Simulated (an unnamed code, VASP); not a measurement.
# CrTe (zincblende prototype) in two plane-wave programs, part 2 of 2

One calculation is typed for both programs; each brings its own data sets. How far apart do they land? The cell is invented: As first built, before any earlier steps moved the atoms or strained the cell (in the runner's words): zincblende prototype, lattice guessed from radii. It may not be a known or stable phase. The cell is taken from a series of runs on this material, whose earlier steps may have relaxed, scaled, displaced or heated it; both programs get it as it stands.

VASP 6.6.1 and the unnamed code.

So far: Starting point; the unnamed code: relaxation of cell and atoms, PBE, DFT+U.

## (3) VASP: relaxation of cell and atoms, PBE, DFT+U

Level of this step: VASP Kohn-Sham DFT of a periodic cell, PBE, DFT+U (Cr d 2.27 eV), VASP PAW PBE potentials, recommended, spin-polarised from a ferromagnetic start (one magnetic atom a cell); plane waves and PAW (Cr_pv, Te); invented cell (VASP).

The same cell, functional, mesh and smearing now go to VASP, with its own data sets.

Lines of VASP's logs that name or quote its potential files are left out.

File INCAR:

```
PREC = Accurate ; ENCUT = 600
EDIFF = 1E-6 ; ISMEAR = -1
SIGMA = 0.05 ; LREAL = F
LASPH = T ; NELM = 150
ALGO = Normal ; ISIF = 3
LWAVE = F ; LCHARG = F
ISPIN = 2 ; MAGMOM = 3 0
LORBIT = 11 ; LMAXMIX = 4
LDAU = T ; LDAUTYPE = 2
LDAUL = 2 -1 ; LDAUU = 2.27 0
LDAUJ = 0 0 ; LDAUPRINT = 1
GGA = PE ; IBRION = 2
NSW = 60 ; EDIFFG = -0.01
```

File POSCAR:

```
CrTe
1.0
    0.0000000000      3.2447000000      3.2447000000
    3.2447000000      0.0000000000      3.2447000000
    3.2447000000      3.2447000000      0.0000000000
Cr Te
1 1
Direct
    0.0000000000      0.0000000000      0.0000000000
    0.2500000000      0.2500000000      0.2500000000
```

File KPOINTS:

```
Automatic mesh
0
Gamma
  6 6 6
```

Potentials, in the order of the species: Cr_pv and Te (PBE family, release 64).

Command:

```console
$ mpirun -np 1 vasp_std > vasp.out
```

Numbers of over 12 decimals in the logs are rounded to 6 here.

The log of the run:

```text
[banner, memory and clock lines left out]
POSCAR found type information on POSCAR CrTe
 POSCAR found :  2 types and       2 ions
 LDA part: xc-table for (Slater+PW92), standard interpolation
 POSCAR, INCAR and KPOINTS ok, starting setup
 FFT: planning ... GRIDC
 FFT: planning ... GRID_SOFT
 FFT: planning ... GRID
 WAVECAR not read
 entering main loop
N       E                     dE             d eps       ncg     rms          rms(c)
DAV:   1     0.112025710483E+03    0.11203E+03   -0.97053E+03  1080   0.114E+03
DAV:   2    -0.556389732577E+01   -0.11759E+03   -0.11216E+03  1009   0.266E+02
DAV:   3    -0.104792965565E+02   -0.49154E+01   -0.48638E+01  1289   0.604E+01
DAV:   4    -0.105750309285E+02   -0.95734E-01   -0.95716E-01  1292   0.746E+00
DAV:   5    -0.105765440002E+02   -0.15131E-02   -0.15130E-02  1346   0.783E-01    0.722E+00
DAV:   6    -0.114538841993E+02   -0.87734E+00   -0.90815E+00  1049   0.271E+01    0.880E+00
DAV:   7    -0.111924192382E+02    0.26146E+00   -0.11468E+00  1088   0.153E+01    0.313E+00
DAV:   8    -0.112067134533E+02   -0.14294E-01   -0.19714E-01  1087   0.395E+00    0.145E+00
DAV:   9    -0.112074589607E+02   -0.74551E-03   -0.16406E-02  1170   0.953E-01    0.563E-01
DAV:  10    -0.112090727363E+02   -0.16138E-02   -0.66499E-03  1108   0.743E-01    0.150E-01
DAV:  11    -0.112093707632E+02   -0.29803E-03   -0.75498E-04  1135   0.238E-01    0.694E-02
DAV:  12    -0.112094729040E+02   -0.10214E-03   -0.11347E-04  1108   0.784E-02    0.421E-02
DAV:  13    -0.112094989325E+02   -0.26029E-04   -0.33179E-05  1195   0.522E-02    0.179E-02
DAV:  14    -0.112095062716E+02   -0.73390E-05   -0.77880E-06  1107   0.183E-02    0.592E-03
DAV:  15    -0.112095080215E+02   -0.17500E-05   -0.49190E-06  1156   0.124E-02    0.337E-03
DAV:  16    -0.112095084254E+02   -0.40384E-06   -0.28376E-07   886   0.489E-03
   1 F= -.11209508E+02 E0= -.11204977E+02  d E =-.112095E+02  mag=     4.0000
       N       E                     dE             d eps       ncg     rms          rms(c)
DAV:   1    -0.131301318113E+02   -0.19206E+01   -0.30751E+01  1137   0.668E+01    0.120E+01
DAV:   2    -0.112510642276E+02    0.18791E+01   -0.10784E+01  1147   0.383E+01    0.924E+00
DAV:   3    -0.112936278320E+02   -0.42564E-01   -0.82343E-01  1081   0.117E+01    0.192E+00
DAV:   4    -0.112649280663E+02    0.28700E-01   -0.18522E-01  1127   0.320E+00    0.129E+00
DAV:   5    -0.112573813853E+02    0.75467E-02   -0.23585E-02  1115   0.144E+00    0.684E-01
DAV:   6    -0.112562171127E+02    0.11643E-02   -0.23198E-03  1284   0.438E-01    0.443E-01
DAV:   7    -0.112559714624E+02    0.24565E-03   -0.84022E-04  1093   0.242E-01    0.113E-01
DAV:   8    -0.112560077274E+02   -0.36265E-04   -0.10735E-04  1295   0.967E-02    0.309E-02
DAV:   9    -0.112560052722E+02    0.24551E-05   -0.10008E-05  1174   0.248E-02    0.151E-02
DAV:  10    -0.112560049069E+02    0.36535E-06   -0.38746E-06  1071   0.181E-02
   2 F= -.11256005E+02 E0= -.11251888E+02  d E =-.464965E-01  mag=     4.0000
       N       E                     dE             d eps       ncg     rms          rms(c)
DAV:   1    -0.112609059038E+02   -0.49006E-02   -0.78793E-02  1039   0.358E+00    0.633E-01
DAV:   2    -0.112562061106E+02    0.46998E-02   -0.26010E-02  1124   0.213E+00    0.560E-01
DAV:   3    -0.112563086700E+02   -0.10256E-03   -0.14842E-03  1115   0.492E-01    0.107E-01
DAV:   4    -0.112561629659E+02    0.14570E-03   -0.49169E-04  1162   0.210E-01    0.606E-02
DAV:   5    -0.112561270599E+02    0.35906E-04   -0.12324E-04  1058   0.814E-02    0.311E-02
DAV:   6    -0.112561237695E+02    0.32904E-05   -0.12137E-05  1283   0.321E-02    0.216E-02
DAV:   7    -0.112561230564E+02    0.71306E-06   -0.38447E-06  1009   0.202E-02
   3 F= -.11256123E+02 E0= -.11251988E+02  d E =-.466146E-01  mag=     4.0000
[... lines that VASP prints between these steps are left out, but for these:]
 reached required accuracy - stopping structural energy minimisation
```

From OUTCAR (step 3):

```text
 ion  position               nearest neighbor table
   1  0.000  0.000  0.000-   2 2.81   2 2.81   2 2.81   2 2.81
   2  0.250  0.250  0.250-   1 2.81   1 2.81   1 2.81   1 2.81

The overall configuration has the point symmetry T_d .

----------------------------------------------------------------------------------------

  volume of cell :      68.3209

  direct lattice vectors                    reciprocal lattice vectors
     0.000000000  3.244700000  3.244700000    -0.154097451  0.154097451  0.154097451
     3.244700000  0.000000000  3.244700000     0.154097451 -0.154097451  0.154097451
     3.244700000  3.244700000  0.000000000     0.154097451  0.154097451 -0.154097451

 Following reciprocal coordinates:
            Coordinates               Weight
  0.000000  0.000000  0.000000      1.000000
  0.166667  0.000000  0.000000      8.000000
  0.333333  0.000000  0.000000      8.000000
  0.500000  0.000000  0.000000      4.000000
  0.166667  0.166667  0.000000      6.000000
  0.333333  0.166667  0.000000     24.000000
  0.500000  0.166667  0.000000     24.000000
 -0.333333  0.166667  0.000000     24.000000
 -0.166667  0.166667  0.000000     12.000000
  0.333333  0.333333  0.000000      6.000000
  0.500000  0.333333  0.000000     24.000000
 -0.333333  0.333333  0.000000     12.000000
  0.500000  0.500000  0.000000      3.000000
  0.500000  0.333333  0.166667     24.000000
 -0.333333  0.333333  0.166667     24.000000
 -0.333333  0.500000  0.166667     12.000000
[...]
13       8.3941      0.00000
     14      11.1756      0.00000
     15      11.1756      0.00000

 k-point     5 :       0.1667    0.1667    0.0000
  band No.  band energies     occupation
      1     -35.7959      1.00000
      2     -35.7955      1.00000
      3     -35.7955      1.00000
      4      -7.2548      1.00000
      5       1.6648      1.00000
      6       2.2674      1.00000
      7       2.2674      1.00000
      8       6.7964      0.00000
      9       7.3434      0.00000
     10       7.8129      0.00000
     11       8.3901      0.00000
     12       8.3901      0.00000
     13       8.6597      0.00000
     14       9.6064      0.00000
     15      11.0941      0.00000

 k-point     6 :       0.3333    0.1667    0.0000
  band No.  band energies     occupation
      1     -35.7970      1.00000
      2     -35.7957      1.00000
      3     -35.7957      1.00000
      4      -7.0208      1.00000
      5       0.8743      1.00000
      6       2.1075      1.00000
      7       2.1816      1.00000
      8       6.5850      0.00000
      9       7.3102      0.00000
     10       7.3938      0.00000
     11       8.0220      0.00000
     12       8.2974      0.00000
     13       9.0044      0.00000
     14      10.0779      0.00000
     15      11.1331      0.00000

 k-point     7 :       0.5000    0.1667    0.0000
  band No.  band energies     occupation
      1     -35.7978      1.00000
      2     -35.7960      1.00000
      3     -35.7958      1.00000
      4      -6.8115      1.00000
      5       0.3138      1.00000
      6       1.8375      1.00000
      7       2.1983      1.00000
      8       6.5646      0.00000
      9       6.9752      0.00000
     10       7.3002      0.00000
     11       7.9053      0.00000
     12       8.0638      0.00000
     13       9.0823      0.00000
     14      10.7042      0.00000
     15      11.6515      0.00000

------------------------ aborting loop because EDIFF is reached ----------------------------------------

  FORCE on cell =-STRESS in cart. coord.  units (eV):
  Direction    XX          YY          ZZ          XY          YZ          ZX
  --------------------------------------------------------------------------------------
  augment    64.05793    64.05793    64.05793    -0.00000    -0.00000    -0.00000
  -------------------------------------------------------------------------------------
  Total        0.0034667      0.0034667      0.0034667      0.0000000      0.0000000      0.0000000
  in kB        0.0879699      0.0879699      0.0879699      0.0000000      0.0000000      0.0000000
  external PRESSURE =       0.0879699 kB  Pullay stress =       0.0000000 kB

 VOLUME and BASIS-vectors are now :
 -----------------------------------------------------------------------------
  energy-cutoff  :      600.00
  volume of cell :       63.14
      direct lattice vectors                 reciprocal lattice vectors
     0.000000000  3.160490130  3.160490130    -0.158203310  0.158203310  0.158203310
     3.160490130  0.000000000  3.160490130     0.158203310 -0.158203310  0.158203310
     3.160490130  3.160490130  0.000000000     0.158203310  0.158203310 -0.158203310

 POSITION                                       TOTAL-FORCE (eV/Angst)
 -----------------------------------------------------------------------------------
      0.00000      0.00000      0.00000        -0.000000      0.000000      0.000000
      1.58025      1.58025      1.58025         0.000000     -0.000000     -0.000000
 -----------------------------------------------------------------------------------
    total drift:                               -0.000000     -0.000000     -0.000000

  FREE ENERGIE OF THE ION-ELECTRON SYSTEM (eV)
  ---------------------------------------------------
  free  energy   TOTEN  =       -11.2561230564 eV

  energy  without entropy=      -11.2478533115  energy(sigma->0) =      -11.25198818

 reached required accuracy - stopping structural energy minimisation

 total charge
# of ion       s       p       d       tot
------------------------------------------
    1        0.244   6.149   4.146  10.539
    2        1.347   2.072   0.029   3.449
--------------------------------------------------
tot          1.591   8.221   4.176  13.988

 magnetization (x)
# of ion       s       p       d       tot
------------------------------------------
    1        0.059   0.032   3.816   3.907
    2       -0.010  -0.262   0.023  -0.249
--------------------------------------------------
tot          0.049  -0.230   3.839   3.658

[... 9 further parts left out ...]
```

CONTCAR:

```
CrTe
   1.00000000000000
     0.0000000000000000    3.1604901297049142    3.1604901297049142
     3.1604901297049142    0.0000000000000000    3.1604901297049142
     3.1604901297049142    3.1604901297049142    0.0000000000000000
  Cr              Te
     1     1
Direct
     0.0000000000000000    0.0000000000000000    0.0000000000000000
     0.2500000000000000    0.2500000000000000    0.2500000000000000
```

A U on the itinerant d states of such a compound is hard to justify; it moves the bands at the Fermi level and favours large moments.

## (4) Side by side

Known differences besides the potentials themselves: U acts on the PAW sphere in VASP and on atomic orbitals in the unnamed code, so only states and trends compare; the data sets hold 30 valence electrons in the unnamed code (on its default PAW (the set named soft_2) files) and 18 in VASP; the cutoff is 420 eV in the unnamed code and 600 eV in VASP; site moments are counted in spheres of each program's own size. Total energies have different zeros and are not compared.

The two programs side by side:

| quantity | unnamed code | VASP | difference |
| --- | --- | --- | --- |
| volume (Å³) | 63.37 | 63.14 | +0.36 % |
| edge a after relaxation, in the typed setting (Å) | 4.475 | 4.470 | +0.12 % |
| total moment (μB) | 4.00 | 4.00 | 0.00 |
| moment on Cr1 (μB) | 3.84 | 3.91 | -0.06 |
| moment on Te2 (μB) | -0.25 | -0.25 | 0.00 |

## (5) Results

```yaml
difference_in_volume_relaxation_of_cell_and_atoms_pbe_dft_u: 0.36 %
```

The difference in volume is 0.36 % (relaxation of cell and atoms, PBE, DFT+U). The data sets hold unlike numbers of valence electrons (30 in the unnamed code and 18 in VASP), so part of the differences may come from the potentials. How closely two codes agree says nothing of how well the functional describes the real material.

[Lines on the potential files, build, host, timing and source positions are cut from VASP's logs without a mark.]

[Logs are printed without paths, hosts, clocks, repeated set-up lines and the standing remarks that a program may print on its own settings, such as how far it seeks lower states.]

[Hosts, paths, dates, database ids (printed as entryN), source tags and the programs' standing remarks are cut or masked in the printed files.]

[VASP runs that did not converge can be left out without a line of their own.]
